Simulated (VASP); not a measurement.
# YbO (P-6m2) in VASP: further runs, part 2 of 3

VASP 6.6.1.

## 3. Relaxation of cell and atoms, PBEsol

This run uses another cell than the first one, of 13.86 Å³/atom, 1.017 times its volume.

Contents of INCAR:

```
SYSTEM = YbO
PREC = Accurate ; ENCUT = 600
EDIFF = 1E-6 ; ISMEAR = 0
SIGMA = 0.05 ; LREAL = .FALSE.
LASPH = .TRUE. ; NELM = 100
ALGO = Normal ; ISIF = 3
LWAVE = .FALSE. ; LCHARG = .FALSE.
GGA = PS ; IBRION = 2
NSW = 80 ; EDIFFG = -0.01
```

Contents of KPOINTS:

```
regular mesh
0
G
  12 12 10
  0 0 0
```

Contents of POSCAR:

```
YbO
1.0
    3.2012902214      0.0000000000      0.0000000000
   -1.6006451107      2.7723986566      0.0000000000
    0.0000000000      0.0000000000      3.1243006510
Yb O
1 1
Direct
    0.0000000000      0.0000000000      0.0000000000
    0.6666666667      0.3333333333      0.5000000000
```

Potentials or basis: VASP PAW PBE potentials, release 64 (Yb, O).

The run is started by

```
cat potpaw_PBE.64/Yb/POTCAR potpaw_PBE.64/O/POTCAR > POTCAR
mpirun -np 1 vasp_std > vasp.out
```

OUTCAR:

```text
SYSTEM = YbO
   PREC = Accurate
   ENCUT = 600
   EDIFF = 1E-6
   ISMEAR = 0
   LREAL = .FALSE.
   LASPH = .TRUE.
   NELM = 100
   ISIF = 3
   GGA = PS
   IBRION = 2
   NSW = 80
   EDIFFG = -0.01

 ion  position               nearest neighbor table
   1  0.000  0.000  0.000-   2 2.42   2 2.42   2 2.42   2 2.42   2 2.42   2 2.42
   2  0.667  0.333  0.500-   1 2.42   1 2.42   1 2.42   1 2.42   1 2.42   1 2.42

  LATTYP: Found a hexagonal cell.
 ALAT       =     3.2012902214
 C/A-ratio  =     0.9759504559

  Lattice vectors:

 A1 = (   3.2012902214,   0.0000000000,   0.0000000000)
 A2 = (  -1.6006451107,   2.7723986566,   0.0000000000)
 A3 = (   0.0000000000,   0.0000000000,   3.1243006510)

Analysis of symmetry for initial positions (statically):
=====================================================================
 Subroutine PRICEL returns:
 Original cell was already a primitive cell.

 Routine SETGRP: Setting up the symmetry group for a
 hexagonal supercell.

 Subroutine GETGRP returns: Found 12 space group operations
 (whereof 12 operations were pure point group operations)
 out of a pool of 24 trial point group operations.

The static configuration has the point symmetry D_3h.

Analysis of symmetry for dynamics (positions and initial velocities):
=====================================================================
 Subroutine PRICEL returns:
 Original cell was already a primitive cell.

 Routine SETGRP: Setting up the symmetry group for a
 hexagonal supercell.

 Subroutine GETGRP returns: Found 12 space group operations
 (whereof 12 operations were pure point group operations)
 out of a pool of 24 trial point group operations.

The dynamic configuration has the point symmetry D_3h.

 Subroutine INISYM returns: Found 12 space group operations
 (whereof 12 operations are pure point group operations),
 and found     1 'primitive' translations

----------------------------------------------------------------------------------------

                                     Primitive cell

  volume of cell :      27.7290

  direct lattice vectors                    reciprocal lattice vectors
     3.201290221  0.000000000  0.000000000     0.312374053  0.180349243  0.000000000
    -1.600645111  2.772398657  0.000000000     0.000000000  0.360698487  0.000000000
     0.000000000  0.000000000  3.124300651     0.000000000  0.000000000  0.320071629

  length of vectors
     3.201290221  3.201290221  3.124300651     0.360698487  0.360698487  0.320071629

  position of ions in fractional coordinates (direct lattice)
     0.000000000  0.000000000  0.000000000
     0.666666667  0.333333333  0.500000000

  ion indices of the primitive-cell ions
   primitive index   ion index
                 1           1
                 2           2

----------------------------------------------------------------------------------------

[... 53 lines left out ...]
   total plane-waves  NPLWV =  21952
   dimension x,y,z NGX =    28 NGY =   28 NGZ =   28
   dimension x,y,z NGXF=    56 NGYF=   56 NGZF=   56
   ions per type =               1   1
   NGX,Y,Z   is equivalent  to a cutoff of  14.54, 14.54, 14.90 a.u.
   NGXF,Y,Z  is equivalent  to a cutoff of  29.08, 29.08, 29.80 a.u.
 SYSTEM =  YbO
   PREC   = accura    normal or accurate (medium, high low for compatibility)
   ISTART =      0    job   : 0-new  1-cont  2-samecut
   ICHARG =      2    charge: 1-file 2-atom 10-const
   ISPIN  =      1    spin polarized calculation?
   LNONCOLLINEAR =      F non collinear calculations
   LSORBIT =      F    spin-orbit coupling
   LASPH  =      T    aspherical Exc in radial PAW
   ENCUT  =  600.0 eV  44.10 Ry    6.64 a.u.   6.39  6.39  6.24*2*pi/ulx,y,z
   NELM   =    100;   NELMIN=  2; NELMDL= -5     # of ELM steps
   EDIFF  = 0.1E-05   stopping-criterion for ELM
   LREAL  =      F    real-space projection
   EDIFFG = -.1E-01   stopping-criterion for IOM
   NSW    =     80    number of steps for IOM
   IBRION =      2    ionic relax: 0-MD 1-quasi-New 2-CG
   NFREE  =      1    steps in history (QN), initial steepest desc. (CG)
   ISIF   =      3    stress and relaxation
   ISYM   =      2    0-nonsym 1-usesym 2-fastsym
   POTIM  = 0.5000    time-step for ionic-motion
   TEBEG  =    0.0;   TEEND  =   0.0 temperature during run
   PSTRESS=    0.0 pullay stress
   NELECT =      30.0000    total number of electrons
   NUPDOWN=      -1.0000    fix difference up-down
   EMIN   =  10.00;   EMAX   =-10.00  energy-range for DOS
   EFERMI =   0.00;   METHOD = LEGACY
   ISMEAR =     0;   SIGMA  =   0.05  broadening in eV -4-tet -1-fermi 0-gaus
   EFERMI_NEDOS =   21; number of points for ismear=-14 and -15
   IALGO  =     38    algorithm
   IMIX   =      4    mixing-type and parameters
     AMIX     =   0.40;   BMIX     =  1.00
     AMIX_MAG =   1.60;   BMIX_MAG =  1.00
  volume/ion in A,a.u.               =      13.86        93.56
  Fermi-wavevector in a.u.,A,eV,Ry     =   1.680625  3.175920 38.429646  2.824499
  Thomas-Fermi vector in A             =   2.764326
   LORBIT       =      0    0 simple, 1 ext, 2 COOP (PROOUT), +10 PAW based schemes
   GGA     = PS    functional components
   LHFCALC =     F    Hartree Fock is set to
   AEXX    =    0.0000 exact exchange contribution
   IVDW    =     0    specifies the selected vdW correction
   LEPSILON=     F    determine dielectric tensor
   LRPA    =     F    only Hartree local field effects (RPA)
 conjugate gradient relaxation of ions
 non-spin polarized calculation
 Gauss-broadening in eV      SIGMA  =   0.05
  energy-cutoff  :      600.00
  volume of cell :       27.73
 maximum number of plane-waves:       938
 NGX is ok and might be reduce to    28
   NGX = 13   NGY = 13   NGZ = 13

--------------------------------------- Ionic step        1  -------------------------------------------

 number of electron      30.0000001 magnetization

 Free energy of the ion-electron system (eV)
  ---------------------------------------------------
  ext. energy  EPLUGINS =         0.00000000
  ---------------------------------------------------
  free energy    TOTEN  =       -14.50061275 eV

  energy without entropy =      -14.49864442  energy(sigma->0) =      -14.49962858

------------------------ aborting loop because EDIFF is reached ----------------------------------------

  FORCE on cell =-STRESS in cart. coord.  units (eV):
  Direction    XX          YY          ZZ          XY          YZ          ZX
  --------------------------------------------------------------------------------------
  -------------------------------------------------------------------------------------
  Total        0.2488270      0.2488270     -2.5435042      0.0000000      0.0000000     -0.0000000
  in kB       14.3772089     14.3772089   -146.9635037      0.0000000      0.0000000     -0.0000000
  external PRESSURE =     -39.4030287 kB  Pullay stress =       0.0000000 kB
[... 89 lines left out ...]
  FREE ENERGIE OF THE ION-ELECTRON SYSTEM (eV)
  ---------------------------------------------------
  free  energy   TOTEN  =       -14.5552139318 eV

  energy  without entropy=      -14.5536564014  energy(sigma->0) =      -14.55443517

[... ionic steps 4 to 35 ...]

--------------------------------------- Ionic step       36  -------------------------------------------

 number of electron      29.9999994 magnetization

------------------------ aborting loop because EDIFF is reached ----------------------------------------
[... 67 lines left out ...]
--------------------------------------- Ionic step       38  -------------------------------------------

 number of electron      29.9999994 magnetization

 Free energy of the ion-electron system (eV)
  ---------------------------------------------------
  ext. energy  EPLUGINS =         0.00000000
  ---------------------------------------------------
  free energy    TOTEN  =       -14.55980270 eV

  energy without entropy =      -14.55837276  energy(sigma->0) =      -14.55908773

 E-fermi :   4.6054     XC(G=0): -12.3497

 val. band max:        4.5946934311   @ k =   0.0000   0.0000   0.0000
 cond. band min:       4.6434008675   @ k =   0.1667  -0.0000   0.0000
 fundamental gap:      0.0487074364
 Fermi energy:         4.6053912875

 k-point     1 :       0.0000    0.0000    0.0000
  band No.  band energies     occupation
      1     -47.0104      2.00000
      2     -19.0517      2.00000
      3     -19.0517      2.00000
      4     -18.8207      2.00000
      5     -15.1223      2.00000
      6      -0.0902      2.00000
[... 505 lines left out ...]
      6      -1.7496      2.00000
[... 11 lines left out ...]
     18       9.4944      0.00000
     19      11.3157      0.00000

 [... further k-points ...]
[... 5 lines left out ...]
  --------------------------------------------------------------------------------------
  -------------------------------------------------------------------------------------
  Total       -0.0193009     -0.0193009      0.0085136      0.0000000      0.0000000      0.0000000
  in kB       -1.1346785     -1.1346785      0.5005082      0.0000000      0.0000000      0.0000000
  external PRESSURE =      -0.5896163 kB  Pullay stress =       0.0000000 kB
[... 17 lines left out ...]
  FREE ENERGIE OF THE ION-ELECTRON SYSTEM (eV)
  ---------------------------------------------------
  free  energy   TOTEN  =       -14.5598026981 eV

  energy  without entropy=      -14.5583727639  energy(sigma->0) =      -14.55908773

 reached required accuracy - stopping structural energy minimisation
```

OSZICAR:

```text
N       E                     dE             d eps       ncg     rms          rms(c)
DAV:   1     0.188119675932E+03    0.18812E+03   -0.13052E+04  5506   0.124E+04
DAV:   2     0.138310174143E+02   -0.17429E+03   -0.16647E+03  5423   0.780E+02
[... 440 lines left out ...]
  37 F= -.14559803E+02 E0= -.14559087E+02  d E =-.252514E-05
       N       E                     dE             d eps       ncg     rms          rms(c)
DAV:   1    -0.145598030467E+02   -0.11229E-06   -0.67446E-06  4151   0.596E-02    0.103E-02
DAV:   2    -0.145598051358E+02   -0.20892E-05   -0.33761E-05  3788   0.164E-01    0.386E-02
DAV:   3    -0.145598026909E+02    0.24449E-05   -0.18109E-05  3105   0.121E-01    0.238E-03
DAV:   4    -0.145598026981E+02   -0.72114E-08   -0.13521E-07  2232   0.199E-02
  38 F= -.14559803E+02 E0= -.14559088E+02  d E =-.240211E-05
```

CONTCAR:

```text
YbO
   1.00000000000000
     3.2473745108965888   -0.0000000000000000    0.0000000000000000
    -1.6236872554482944    2.8123088220185766    0.0000000000000000
    -0.0000000000000000    0.0000000000000000    2.9841426936846891
  Yb              O
     1     1
Direct
     0.0000000000000000    0.0000000000000000    0.0000000000000000
     0.6666666667000030    0.3333333332999970    0.5000000000000000

  0.00000000E+00  0.00000000E+00  0.00000000E+00
  0.00000000E+00  0.00000000E+00  0.00000000E+00
```

Run time: 18 min. Hardware: 1 thread of Intel Xeon 6975P-C (Granite Rapids), shared host; peak memory 0.3 GiB.

Results:

- Free energy: -14.5598 eV
- Relaxed volume: 13.63 Å³/atom
- Relaxed cell: a = 3.247 Å, b = 3.247 Å, c = 2.984 Å, α = 90.00°, β = 90.00°, γ = 120.00°
- Space group after relaxing (to 0.05 Å): P-6m2 (No. 187)
- Energy gained by relaxing: 29.6 meV/atom
- Ionic steps: 38
- Pressure after relaxing: -0.1 GPa
- Band gap on the k mesh: zero (band 15 reaches 4.59 eV, above the bottom of band 16 at 4.58 eV)

Step by step:
```tsv
step	energy change (eV)	largest force (eV/Å)	pressure (GPa)	volume (Å³)
1	0.0000	0.0000	-3.94	27.73
2	-0.0448	0.0000	6.39	26.34
3	-0.0546	0.0000	3.02	26.77
4	-0.0545	0.0000	2.62	26.80
5	-0.0581	0.0000	-0.64	27.47
6	-0.0591	0.0000	0.70	27.22
7	-0.0591	0.0000	0.70	27.33
8	-0.0586	0.0000	2.72	27.40
9	-0.0583	0.0000	0.40	27.45
10	-0.0584	0.0000	-0.35	27.43
11	-0.0585	0.0000	-0.67	27.42
12	-0.0592	0.0000	2.93	27.21
13	-0.0588	0.0000	1.22	27.37
14	-0.0586	0.0000	-3.10	27.40
15	-0.0587	0.0000	0.03	27.38
16	-0.0587	0.0000	-1.17	27.37
17	-0.0588	0.0000	-0.28	27.37
18	-0.0588	0.0000	-1.02	27.37
19	-0.0592	0.0000	1.73	27.24
20	-0.0590	0.0000	-4.48	27.27
21	-0.0590	0.0000	0.13	27.25
22	-0.0590	0.0000	-0.83	27.25
23	-0.0591	0.0000	1.81	27.16
24	-0.0591	0.0000	-2.83	27.19
25	-0.0591	0.0000	0.85	27.17
26	-0.0591	0.0000	0.03	27.18
27	-0.0591	0.0000	0.60	27.18
28	-0.0592	0.0000	0.03	27.25
29	-0.0592	0.0000	-2.13	27.26
30	-0.0592	0.0000	1.51	27.26
31	-0.0592	0.0000	-0.89	27.26
32	-0.0592	0.0000	0.84	27.20
33	-0.0592	0.0000	1.69	27.23
34	-0.0592	0.0000	0.11	27.25
35	-0.0592	0.0000	0.63	27.25
36	-0.0592	0.0000	-0.43	27.25
37	-0.0592	0.0000	0.17	27.25
38	-0.0592	0.0000	-0.06	27.25
```

Final structure:
```cif
data_structure
_symmetry_space_group_name_H-M 'P 1'
_symmetry_Int_Tables_number 1
_cell_length_a 3.2474
_cell_length_b 3.2474
_cell_length_c 2.9841
_cell_angle_alpha 90.000
_cell_angle_beta 90.000
_cell_angle_gamma 120.000
_cell_volume 27.25
loop_
_atom_site_label
_atom_site_type_symbol
_atom_site_fract_x
_atom_site_fract_y
_atom_site_fract_z
_atom_site_occupancy
Yb1 Yb 0.00000 0.00000 0.00000 1
O1 O 0.66667 0.33333 0.50000 1
```

Levels at points of the mesh, in eV from the Fermi level:
```csv
k point,band 13,band 14,band 15,band 16,band 17,band 18
"(0.00, 0.00, 0.00)",-0.26,-0.26,-0.23,-0.01,0.77,5.21
"(0.50, 0.00, 0.00)",-0.17,-0.14,-0.10,-0.02,4.10,6.70
"(0.00, 0.00, 0.50)",-0.14,-0.09,-0.09,3.21,3.52,3.52
"(0.50, 0.00, 0.50)",-0.24,-0.20,-0.15,1.73,3.91,7.52
```

Caveat: the PAW data sets were made with another functional, which shifts forces and pressure a little; spin-orbit coupling is left out, which moves the levels of the heavy elements; without U or exact exchange the f levels are misplaced, which can shift volumes. With open d or f shells a metallic result of PBEsol can be an artefact of self-interaction; +U or a hybrid may open a gap.

(Continued in part 3 of 3.)
